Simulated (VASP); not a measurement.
Calculation: LDA (Ceperley-Alder, Perdew-Zunger), VASP's LDA PAW potentials (set 64) (plane waves; VASP).

Input for VASP

### POSCAR
```
InP
1
    0.0000000000     2.9710247872     2.9710247872
    2.9710247872     0.0000000000     2.9710247872
    2.9710247872     2.9710247872     0.0000000000
In P
1 1
Direct
  0.0000000000   0.0000000000   0.0000000000
  0.2500000000   0.2500000000   0.2500000000
```

INCAR:
```
SYSTEM = InP
PREC = Accurate
ENCUT = 400
EDIFF = 1E-8
NELM = 100
ALGO = Normal
LREAL = .FALSE.
LASPH = .TRUE.
ISMEAR = 0
SIGMA = 0.05
LMAXMIX = 4
LWAVE = .FALSE.
LCHARG = .FALSE.
IBRION = 1
ISIF = 2
NSW = 30
EDIFFG = -0.001
```

KPOINTS:
```
kpoints
0
Gamma
 7 7 7
```

POTCAR, in this order: In_d P (LDA.64 set). Program: vasp_std.

Output of the run:

File OUTCAR:
```
 ion  position               nearest neighbor table
   1  0.000  0.000  0.000-   2 2.57   2 2.57   2 2.57   2 2.57
   2  0.250  0.250  0.250-   1 2.57   1 2.57   1 2.57   1 2.57
  LATTYP: Found a face centered cubic cell.
 ALAT       =     5.9420495744
 Subroutine PRICEL returns:
 Original cell was already a primitive cell.
 Subroutine GETGRP returns: Found 24 space group operations
The static configuration has the point symmetry T_d .
The dynamic configuration has the point symmetry T_d .
 Subroutine INISYM returns: Found 24 space group operations
 Subroutine IBZKPT returns following result:
 Found     20 irreducible k-points:

 Following reciprocal coordinates:
            Coordinates               Weight
  0.000000  0.000000  0.000000      1.000000
  0.142857  0.000000  0.000000      8.000000
  0.285714  0.000000  0.000000      8.000000
  0.428571  0.000000  0.000000      8.000000
  0.142857  0.142857  0.000000      6.000000
  0.285714  0.142857  0.000000     24.000000
  0.428571  0.142857  0.000000     24.000000
 -0.428571  0.142857  0.000000     24.000000
 -0.285714  0.142857  0.000000     24.000000
 -0.142857  0.142857  0.000000     12.000000
  0.285714  0.285714  0.000000      6.000000
  0.428571  0.285714  0.000000     24.000000
 -0.428571  0.285714  0.000000     24.000000
 -0.285714  0.285714  0.000000     12.000000
  0.428571  0.428571  0.000000      6.000000
 -0.428571  0.428571  0.000000     12.000000
  0.428571  0.285714  0.142857     24.000000
 -0.428571  0.285714  0.142857     48.000000
 -0.428571  0.428571  0.142857     24.000000
 -0.285714  0.428571  0.142857     24.000000
   k-points           NKPTS =     20   k-points in BZ     NKDIM =     20   number of bands    NBANDS=     13
   number of dos      NEDOS =    301   number of ions     NIONS =      2
   total plane-waves  NPLWV =  21952
   dimension x,y,z NGX =    28 NGY =   28 NGZ =   28
...
```

File OSZICAR:
```
       N       E                     dE             d eps       ncg     rms          rms(c)
DAV:   1     0.104551293428E+03    0.10455E+03   -0.75046E+03   525   0.130E+03
DAV:   2    -0.210028247232E+01   -0.10665E+03   -0.10355E+03   540   0.296E+02
DAV:   3    -0.983437469374E+01   -0.77341E+01   -0.76787E+01   685   0.868E+01
DAV:   4    -0.100422391134E+02   -0.20786E+00   -0.20779E+00   615   0.164E+01
DAV:   5    -0.100499615071E+02   -0.77224E-02   -0.77223E-02   768   0.253E+00    0.543E+00
DAV:   6    -0.967641365363E+01    0.37355E+00   -0.70132E-01   776   0.147E+01    0.330E+00
DAV:   7    -0.963930996012E+01    0.37104E-01   -0.15418E-01   732   0.331E+00    0.112E+00
DAV:   8    -0.963402196929E+01    0.52880E-02   -0.12357E-02   713   0.152E+00    0.355E-01
DAV:   9    -0.963375369551E+01    0.26827E-03   -0.15086E-03   668   0.585E-01    0.178E-01
DAV:  10    -0.963375208407E+01    0.16114E-05   -0.13469E-04   620   0.968E-02    0.107E-01
DAV:  11    -0.963375634000E+01   -0.42559E-05   -0.23297E-05   779   0.514E-02    0.241E-02
DAV:  12    -0.963375501774E+01    0.13223E-05   -0.67650E-06   625   0.511E-02    0.136E-02
DAV:  13    -0.963375498592E+01    0.31816E-07   -0.30737E-07   655   0.510E-03    0.125E-02
DAV:  14    -0.963375494275E+01    0.43171E-07   -0.87316E-08   665   0.475E-03    0.405E-03
DAV:  15    -0.963375492903E+01    0.13715E-07   -0.47289E-08   585   0.185E-03    0.143E-03
DAV:  16    -0.963375492959E+01   -0.55138E-09   -0.11114E-09   295   0.254E-04
   1 F= -.96337549E+01 E0= -.96337549E+01  d E =-.963375E+01
```

**OUTCAR**
```
------------------------ aborting loop because EDIFF is reached ----------------------------------------
  FORCE on cell =-STRESS in cart. coord.  units (eV):
  Direction    XX          YY          ZZ          XY          YZ          ZX
  --------------------------------------------------------------------------------------
  Total       -1.1943966     -1.1943966     -1.1943966      0.0000000      0.0000000      0.0000000
  in kB      -36.4846617    -36.4846617    -36.4846617      0.0000000      0.0000000      0.0000000
  external PRESSURE =     -36.4846617 kB  Pullay stress =       0.0000000 kB
  volume of cell :       52.45
      direct lattice vectors                 reciprocal lattice vectors
     0.000000000  2.971024787  2.971024787    -0.168292100  0.168292100  0.168292100
     2.971024787  0.000000000  2.971024787     0.168292100 -0.168292100  0.168292100
     2.971024787  2.971024787  0.000000000     0.168292100  0.168292100 -0.168292100
  FREE ENERGIE OF THE ION-ELECTRON SYSTEM (eV)
  ---------------------------------------------------
  free  energy   TOTEN  =        -9.6337549296 eV

  energy  without entropy=       -9.6337548482  energy(sigma->0) =       -9.63375489

 reached required accuracy - stopping structural energy minimisation
```
(Selected blocks of OUTCAR.)

The compound is InP in the zinc blende structure. This cell is one point of a volume scan, at 1.06 of the reference volume. The start is the result of an earlier pass.
